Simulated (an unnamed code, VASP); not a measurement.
# Al (Al slab, plane (1, 1, 2)) in two plane-wave programs, part 2 of 3

Aim: how closely do two programs agree when they are given the same cell, functional and k mesh? Of the first pair: The structure shown is the start of the unnamed-code relaxation below; VASP solves that cell, so the two are compared at the walk's first step.

VASP 6.6.1 and the unnamed code.

So far: The starting structure; the unnamed code: relaxation, PBE.

## (3) VASP: single point, PBE, start cell, pair 1

Level of this step: PBE; plane waves and PAW (Al) (VASP).

The same cell, functional, mesh and smearing now go to VASP, with its own data sets.

Lines of VASP's logs that name or quote its potential files are left out.

Contents of INCAR:

```
SYSTEM = Al
PREC = Accurate
ENCUT = 400
EDIFF = 1E-06
NELM = 120
ISMEAR = -1
SIGMA = 0.1
LREAL = .FALSE.
ALGO = Normal
GGA = PE
NBANDS = 60
LORBIT = 11
LWAVE = .FALSE.
LCHARG = .FALSE.
ISIF = 2
LASPH = .TRUE.
GGA_COMPAT = .FALSE.
KPAR = 4
```

Contents of POSCAR:

```
Al
1.0
    2.8623470370      0.0000000000      0.0000000000
    0.0000000000      7.0112897075      0.0000000000
    0.0000000000      0.0000000000     30.0046335726
Al
24
Direct
    0.5000000841      0.6666666469      0.1666409286
    0.0000000841      0.3333333234      0.1941796252
    0.5000000841      0.0000000000      0.2217183218
    0.0000000841      0.6666666469      0.2492570184
    0.5000000841      0.3333333234      0.2767957150
    0.0000000841      0.0000000000      0.3043344115
    0.5000000841      0.6666666469      0.3318730914
    0.0000000841      0.3333333234      0.3594117880
    0.5000000841      0.0000000000      0.3869504846
    0.0000000841      0.6666666469      0.4144891812
    0.5000000841      0.3333333234      0.4420278778
    0.0000000841      0.0000000000      0.4695665744
    0.5000000841      0.6666666469      0.4971052543
    0.0000000841      0.3333333234      0.5246439508
    0.5000000841      0.0000000000      0.5521826475
    0.0000000841      0.6666666469      0.5797213440
    0.5000000841      0.3333333234      0.6072600406
    0.0000000841      0.0000000000      0.6347987372
    0.5000000841      0.6666666469      0.6623374171
    0.0000000841      0.3333333234      0.6898761137
    0.5000000841      0.0000000000      0.7174148102
    0.0000000841      0.6666666469      0.7449535069
    0.5000000841      0.3333333234      0.7724922034
    0.0000000841      0.0000000000      0.8000309000
```

Contents of KPOINTS:

```
Automatic mesh
0
Gamma
8 4 1
0 0 0
```

PAW data sets: Al (PBE family, release 64).

On the command line:

```console
mpirun -np 4 vasp_std
```

Numbers of over 12 decimals in the logs are rounded to 6 here.

Output:

```text
[banner, memory and clock lines left out]
running    4 mpi-ranks, on    1 nodes
 distrk:  each k-point on    1 cores,    4 groups
 distr:  one band on    1 cores,    1 groups

 POSCAR found type information on POSCAR Al
 POSCAR found :  1 types and      24 ions
|                                                                             |
|               ----> ADVICE to this user running VASP <----                  |
|                                                                             |
|     You have a (more or less) 'large supercell' and for larger cells it     |
|     might be more efficient to use real-space projection operators.         |
|     Therefore, try LREAL= Auto in the INCAR file.                           |
|     Mind: For very accurate calculation, you might also keep the            |
|     reciprocal projection scheme (i.e. LREAL=.FALSE.).                      |
|                                                                             |

 LDA part: xc-table for (Slater+PW92), standard interpolation
 POSCAR, INCAR and KPOINTS ok, starting setup
 FFT: planning ... GRIDC
 FFT: planning ... GRID_SOFT
 FFT: planning ... GRID
 WAVECAR not read
 entering main loop
       N       E                     dE             d eps       ncg     rms          rms(c)
DAV:   1     0.117794042149E+03    0.11779E+03   -0.20502E+04  1816   0.750E+02
DAV:   2    -0.772921287505E+02   -0.19509E+03   -0.18141E+03  2188   0.132E+02
DAV:   3    -0.896337729443E+02   -0.12342E+02   -0.11832E+02  2512   0.293E+01
DAV:   4    -0.900934266382E+02   -0.45965E+00   -0.45704E+00  2696   0.643E+00
DAV:   5    -0.901118507984E+02   -0.18424E-01   -0.18417E-01  2736   0.127E+00    0.685E+00
DAV:   6    -0.965871374668E+02   -0.64753E+01   -0.17639E+01  2584   0.176E+01    0.787E+00
DAV:   7    -0.878942832575E+02    0.86929E+01   -0.21628E+01  2464   0.178E+01    0.371E+00
DAV:   8    -0.879122938584E+02   -0.18011E-01   -0.68992E+00  2116   0.570E+00    0.176E+00
DAV:   9    -0.877105663345E+02    0.20173E+00   -0.55648E-01  2192   0.249E+00    0.560E-01
DAV:  10    -0.877048466266E+02    0.57197E-02   -0.84610E-02  2388   0.909E-01    0.422E-01
DAV:  11    -0.877007746523E+02    0.40720E-02   -0.12999E-02  2264   0.355E-01    0.256E-01
DAV:  12    -0.876975583570E+02    0.32163E-02   -0.23161E-03  2364   0.136E-01    0.207E-01
DAV:  13    -0.876946335609E+02    0.29248E-02   -0.14548E-03  2100   0.102E-01    0.648E-02
DAV:  14    -0.876940784039E+02    0.55516E-03   -0.57941E-04  2216   0.579E-02    0.425E-02
DAV:  15    -0.876942809051E+02   -0.20250E-03   -0.40379E-04  1984   0.459E-02    0.409E-02
DAV:  16    -0.876949246480E+02   -0.64374E-03   -0.17924E-04  1996   0.315E-02    0.211E-02
DAV:  17    -0.876953337532E+02   -0.40911E-03   -0.40116E-05  2140   0.165E-02    0.207E-02
DAV:  18    -0.876957357063E+02   -0.40195E-03   -0.19203E-05  2032   0.120E-02    0.176E-02
DAV:  19    -0.876957802598E+02   -0.44554E-04   -0.34390E-06  1868   0.458E-03    0.860E-03
DAV:  20    -0.876958021787E+02   -0.21919E-04   -0.17791E-06  1524   0.268E-03    0.558E-03
DAV:  21    -0.876958039306E+02   -0.17519E-05   -0.32894E-07  1488   0.195E-03    0.177E-03
DAV:  22    -0.876958060097E+02   -0.20791E-05   -0.38598E-07  1348   0.172E-03    0.620E-04
DAV:  23    -0.876958063740E+02   -0.36437E-06   -0.10482E-07  1384   0.954E-04
   1 F= -.87695806E+02 E0= -.87543696E+02  d E =-.304220E+00
```

OUTCAR, selected parts (step 3):

```text
ion  position               nearest neighbor table
   1  0.500  0.667  0.167-   2 2.86   2 2.86   3 2.86   4 2.86   4 2.86
   2  0.000  0.333  0.194-   3 2.86   3 2.86   1 2.86   1 2.86   4 2.86   5 2.86   5 2.86
   3  0.500  0.000  0.222-   2 2.86   2 2.86   5 2.86   4 2.86   4 2.86   1 2.86   6 2.86   6 2.86

  LATTYP: Found a simple orthorhombic cell.
 ALAT       =     2.8623470370
 B/A-ratio  =     2.4494897428
 C/A-ratio  =    10.4825282136

 Subroutine GETGRP returns: Found  4 space group operations
 (whereof  2 operations were pure point group operations)

The static configuration has the point symmetry C_1h.
 The point group associated with its full space group is C_2h.

 Found     15 irreducible k-points:

   k-points           NKPTS =     15   k-points in BZ     NKDIM =     15   number of bands    NBANDS=     60

   dimension x,y,z NGX =    20 NGY =   48 NGZ =  196
   dimension x,y,z NGXF=    40 NGYF=   96 NGZF=  392

   ENCUT  =  400.0 eV  29.40 Ry    5.42 a.u.   4.67 11.43 48.93*2*pi/ulx,y,z

   NELECT =      72.0000    total number of electrons

 k-points in reciprocal lattice and weights: Automatic mesh
   0.00000000  0.00000000  0.00000000       0.031
   0.12500000  0.00000000  0.00000000       0.062
   0.25000000  0.00000000  0.00000000       0.062
   0.37500000  0.00000000  0.00000000       0.062
   0.50000000  0.00000000  0.00000000       0.031
   0.00000000  0.25000000  0.00000000       0.062
   0.12500000  0.25000000  0.00000000       0.125
   0.25000000  0.25000000  0.00000000       0.125
   0.37500000  0.25000000  0.00000000       0.125
[...]
0.37500000  0.50000000  0.00000000       0.062
   0.50000000  0.50000000  0.00000000       0.031

 average (electrostatic) potential at core
       1 -76.7954       2 -76.8118       3 -76.7649       4 -76.7143       5 -76.7090
       6 -76.7410       7 -76.7411       8 -76.7603       9 -76.7540      10 -76.7292
      11 -76.7248      12 -76.7462      13 -76.7462      14 -76.7248      15 -76.7292
      16 -76.7540      17 -76.7603      18 -76.7411      19 -76.7410      20 -76.7090
      21 -76.7143      22 -76.7649      23 -76.8118      24 -76.7954

 E-fermi :   3.8715

 k-point     1 :       0.0000    0.0000    0.0000
  band No.  band energies     occupation
    ...
     28       2.1572      2.00000
     29       2.4469      2.00000
     30       3.3935      1.98335
     31       3.6223      1.84719
     32       3.8556      1.07946
     33       4.4703      0.00500
     34       4.4730      0.00487
     35       4.6870      0.00057
     36       4.7120      0.00045
     37       4.7405      0.00034
    ...

 k-point     2 :       0.1250    0.0000    0.0000
  band No.  band energies     occupation
    ...
     27       2.0718      2.00000
     28       2.4156      2.00000
     29       2.7067      1.99998
     30       3.6535      1.79689
     31       3.8748      0.98354
     32       4.1059      0.17513
     33       4.7180      0.00042
     34       4.7203      0.00041
     35       4.9332      0.00005
     36       4.9542      0.00004
    ...

 k-point     3 :       0.2500    0.0000    0.0000
  band No.  band energies     occupation
    ...
     29       2.9537      1.99979
     30       3.1554      1.99845
     31       3.3176      1.99217
     32       3.4953      1.95462
     33       3.8760      0.97758
     34       4.4033      0.00976
     35       4.5113      0.00332
     36       4.6081      0.00126
     37       4.7452      0.00032
     38       5.1042      0.00001
    ...

  Total       -2.4764237     -6.1752650     -1.3189831      0.0000000      0.1038702      0.0000000
  in kB       -6.5891138    -16.4307601     -3.5094680      0.0000000      0.2763714      0.0000000
  external PRESSURE =      -8.8431140 kB  Pullay stress =       0.0000000 kB

  energy-cutoff  :      400.00
  volume of cell :      602.16
      direct lattice vectors                 reciprocal lattice vectors
     2.862347037  0.000000000  0.000000000     0.349363647  0.000000000  0.000000000
     0.000000000  7.011289707  0.000000000     0.000000000  0.142627112  0.000000000
     0.000000000  0.000000000 30.004633573     0.000000000  0.000000000  0.033328186

 POSITION                                       TOTAL-FORCE (eV/Angst)
 -----------------------------------------------------------------------------------
      1.43117      4.67419      5.00000         0.000000     -0.031702      0.118136
      0.00000      2.33710      5.82629         0.000000      0.016147      0.033730
      1.43117      0.00000      6.65258         0.000000      0.060866     -0.231106
      0.00000      4.67419      7.47887         0.000000     -0.038448      0.145676
      1.43117      2.33710      8.30515         0.000000      0.041041      0.092584
      0.00000      0.00000      9.13144         0.000000     -0.039035     -0.052559
      1.43117      4.67419      9.95773         0.000000      0.001095     -0.118377
      0.00000      2.33710     10.78402         0.000000     -0.028398      0.017245
      1.43117      0.00000     11.61031         0.000000     -0.005312      0.033711
      0.00000      4.67419     12.43660         0.000000     -0.014864      0.042025
      1.43117      2.33710     13.26288         0.000000      0.002615     -0.002758
      0.00000      0.00000     14.08917         0.000000      0.002570      0.016975
      1.43117      4.67419     14.91546         0.000000     -0.002570     -0.016975
      0.00000      2.33710     15.74175         0.000000     -0.002615      0.002758
      1.43117      0.00000     16.56804         0.000000      0.014864     -0.042025
      0.00000      4.67419     17.39433         0.000000      0.005312     -0.033711
      1.43117      2.33710     18.22062         0.000000      0.028398     -0.017245
      0.00000      0.00000     19.04690         0.000000     -0.001095      0.118377
      1.43117      4.67419     19.87319         0.000000      0.039035      0.052559
      0.00000      2.33710     20.69948         0.000000     -0.041041     -0.092584
      1.43117      0.00000     21.52577         0.000000      0.038448     -0.145676
      0.00000      4.67419     22.35206         0.000000     -0.060866      0.231106
      1.43117      2.33710     23.17835         0.000000     -0.016147     -0.033730
      0.00000      0.00000     24.00463         0.000000      0.031702     -0.118136
 -----------------------------------------------------------------------------------
    total drift:                                0.000113     -0.000018     -0.000035

  FREE ENERGIE OF THE ION-ELECTRON SYSTEM (eV)
  ---------------------------------------------------
  free  energy   TOTEN  =       -87.6958063740 eV

  energy  without entropy=      -87.3915864526  energy(sigma->0) =      -87.54369641

 total charge
# of ion       s       p       d       tot
------------------------------------------
    1        0.481   0.278   0.000   0.760
    2        0.451   0.308   0.000   0.760
    3        0.442   0.319   0.000   0.760
    4        0.432   0.338   0.000   0.770
    5        0.430   0.340   0.000   0.770
    6        0.429   0.338   0.000   0.767
    7        0.430   0.337   0.000   0.767
    8        0.428   0.337   0.000   0.766
    9        0.428   0.338   0.000   0.766
   10        0.431   0.337   0.000   0.767
   11        0.430   0.336   0.000   0.766
   12        0.428   0.338   0.000   0.766
   13        0.428   0.338   0.000   0.766
   14        0.430   0.336   0.000   0.766
   15        0.431   0.337   0.000   0.767
   16        0.428   0.338   0.000   0.766
   17        0.428   0.337   0.000   0.766
   18        0.430   0.337   0.000   0.767
   19        0.429   0.338   0.000   0.767
   20        0.430   0.340   0.000   0.770
   21        0.432   0.338   0.000   0.770
   22        0.442   0.319   0.000   0.760
   23        0.451   0.308   0.000   0.760
   24        0.481   0.278   0.000   0.760
--------------------------------------------------
tot         10.482   7.889   0.000  18.371

[... 3 further parts left out ...]
```

## (4) Differences

Known differences besides the potentials themselves: the cutoff is 420 eV in the unnamed code and 400 eV in VASP. Total energies have different zeros and are not compared.

Forces on 9 of the 24 atoms, those with the largest forces and the largest differences (eV/Å; atoms numbered as in POSCAR):

```
atom        unnamed x, y, z           VASP x, y, z
 Al1   0.000, -0.032, 0.118   0.000, -0.032, 0.118
 Al2    0.000, 0.016, 0.033    0.000, 0.016, 0.034
 Al3   0.000, 0.061, -0.231   0.000, 0.061, -0.231
 Al4   0.000, -0.038, 0.145   0.000, -0.038, 0.146
Al18   0.000, -0.001, 0.118   0.000, -0.001, 0.118
Al21   0.000, 0.038, -0.145   0.000, 0.038, -0.146
Al22   0.000, -0.060, 0.231   0.000, -0.061, 0.231
Al23  0.000, -0.016, -0.033  0.000, -0.016, -0.034
Al24   0.000, 0.032, -0.118   0.000, 0.032, -0.118
```

The forces differ by 0.3 meV/Å r.m.s., which is 0.4 % of the r.m.s. force of 0.060 eV/Å (both taken over all components). Where the cell holds vacuum, a pressure given here is an average over it and none of the material.

## (5) the unnamed code: relaxation, PBE

This run makes the geometry at which the two programs are then compared.

The structure compared here is the end of the unnamed-code relaxation.

This is the run of step 2 again, met here at its other cell.

## (6) VASP: single point, PBE, relaxed atoms in a fixed cell, pair 2

The same cell, functional, mesh and smearing now go to VASP, with its own data sets.

INCAR is that of step 3.

Contents of POSCAR:

```
Al
1.0
    2.8623470370      0.0000000000      0.0000000000
    0.0000000000      7.0112897075      0.0000000000
    0.0000000000      0.0000000000     30.0046335726
Al
24
Direct
    0.5000000000      0.6666666667      0.1666409286
    0.0000000000      0.3333333334      0.1941796224
    0.5000000000      0.0000000000      0.2217183161
    0.0000000000      0.6666666667      0.2492570099
    0.5000000000      0.3337477132      0.2773999999
    0.0000000000      0.9981609069      0.3038488268
    0.5000000000      0.6654652524      0.3309653185
    0.0000000000      0.3305090796      0.3594968893
    0.5000000000      0.9974529725      0.3867005595
    0.0000000000      0.6648178691      0.4139611805
    0.5000000000      0.3325804724      0.4414781182
    0.0000000000      0.0006116588      0.4689702600
    0.5000000000      0.6679486143      0.4962957210
    0.0000000000      0.3359697461      0.5236304205
    0.5000000000      0.0035630704      0.5510803741
    0.0000000000      0.6713632235      0.5789338245
    0.5000000000      0.3385014917      0.6055103936
    0.0000000000      0.0030004754      0.6335208293
    0.5000000000      0.6697806080      0.6627851068
    0.0000000000      0.3359696247      0.6874216879
    0.5000000000      0.0022845402      0.7142358845
    0.0000000000      0.6660662297      0.7474578275
    0.5000000000      0.3321021043      0.7695956921
    0.0000000000      0.0052199707      0.7960948492
```

KPOINTS is that of step 3.

On the command line:

```console
mpirun -np 4 vasp_std
```

Output:

```text
[banner, memory and clock lines left out]
running    4 mpi-ranks, on    1 nodes
[...]
[... a notice as in an earlier step ...]

 LDA part: xc-table for (Slater+PW92), standard interpolation
 POSCAR, INCAR and KPOINTS ok, starting setup
[...]
entering main loop
       N       E                     dE             d eps       ncg     rms          rms(c)
DAV:   1     0.118667550717E+03    0.11867E+03   -0.20516E+04  1816   0.750E+02
DAV:   2    -0.772528465920E+02   -0.19592E+03   -0.18223E+03  2196   0.132E+02
DAV:   3    -0.896437341175E+02   -0.12391E+02   -0.11879E+02  2520   0.294E+01
DAV:   4    -0.901025901219E+02   -0.45886E+00   -0.45642E+00  2696   0.645E+00
[...]
DAV:  23    -0.877280722503E+02   -0.60438E-05   -0.45451E-07  1560   0.163E-03    0.824E-04
DAV:  24    -0.877280737253E+02   -0.14750E-05   -0.20676E-07  1392   0.104E-03    0.407E-04
DAV:  25    -0.877280740076E+02   -0.28232E-06   -0.63394E-08  1376   0.667E-04
   1 F= -.87728074E+02 E0= -.87577057E+02  d E =-.302035E+00
```

Parts of OUTCAR (step 6):

```text
  Total       -1.8453113     -5.6700326     -0.3485643      0.0000000      0.0840316      0.0000000
  in kB       -4.9098893    -15.0864692     -0.9274382      0.0000000      0.2235859      0.0000000
  external PRESSURE =      -6.9745989 kB  Pullay stress =       0.0000000 kB

 POSITION                                       TOTAL-FORCE (eV/Angst)
 -----------------------------------------------------------------------------------
      1.43117      4.67419      5.00000         0.000000     -0.033535      0.120308
      0.00000      2.33710      5.82629         0.000000      0.025592      0.068685
      1.43117      0.00000      6.65258         0.000000      0.069954     -0.254796
      0.00000      4.67419      7.47887         0.000000     -0.070513      0.076015
      1.43117      2.34000      8.32329         0.000000      0.000065     -0.002465
      0.00000      6.99840      9.11687         0.000000      0.001106     -0.002997
      1.43117      4.66577      9.93049         0.000000     -0.003047     -0.003559
      0.00000      2.31729     10.78657         0.000000      0.000522     -0.005382
      1.43117      6.99343     11.60281         0.000000      0.002058      0.001190
      0.00000      4.66123     12.42075         0.000000      0.000511      0.006877
      1.43117      2.33182     13.24639         0.000000      0.002441      0.002038
      0.00000      0.00429     14.07128         0.000000     -0.002480      0.001565
      1.43117      4.68318     14.89117         0.000000      0.002143     -0.001513
      0.00000      2.35558     15.71134         0.000000      0.000297     -0.004999
[...]
-----------------------------------------------------------------------------------
    total drift:                               -0.000000     -0.000007     -0.000026

  FREE ENERGIE OF THE ION-ELECTRON SYSTEM (eV)
  ---------------------------------------------------
  free  energy   TOTEN  =       -87.7280740076 eV

  energy  without entropy=      -87.4260391172  energy(sigma->0) =      -87.57705656

[... 2 parts as in an earlier step ...]

[... 1 further part left out ...]
[key lines of the parts left out:]
E-fermi :   3.8677
```

## (7) Side by side

Forces on 8 of the 24 atoms, those with the largest forces and the largest differences (eV/Å; atoms numbered as in POSCAR):

```
atom        unnamed x, y, z           VASP x, y, z
 Al1   0.000, -0.034, 0.120   0.000, -0.034, 0.120
 Al2    0.000, 0.025, 0.068    0.000, 0.026, 0.069
 Al3   0.000, 0.070, -0.254   0.000, 0.070, -0.255
 Al4   0.000, -0.070, 0.075   0.000, -0.071, 0.076
Al18    0.000, 0.005, 0.008    0.000, 0.005, 0.008
Al21  0.000, -0.003, -0.008  0.000, -0.003, -0.009
Al22   0.000, 0.002, -0.009   0.000, 0.001, -0.008
Al23   0.000, 0.007, -0.005   0.000, 0.007, -0.005
```

The forces differ by 0.3 meV/Å r.m.s., which is 0.8 % of the r.m.s. force of 0.038 eV/Å (both taken over all components). Where the cell holds vacuum, a pressure given here is an average over it and none of the material.

(Part 2 of 3 ends here.)

[Lines on the potential files, build, host, timing and source positions are cut from VASP's logs without a mark.]

[Logs are printed without paths, hosts, clocks, repeated set-up lines and the standing remarks that a program may print on its own settings, such as how far it seeks lower states.]

[Hosts, paths, dates, database ids (printed as entryN), source tags and the programs' standing remarks are cut or masked in the printed files.]

[VASP runs that did not converge can be left out without a line of their own.]
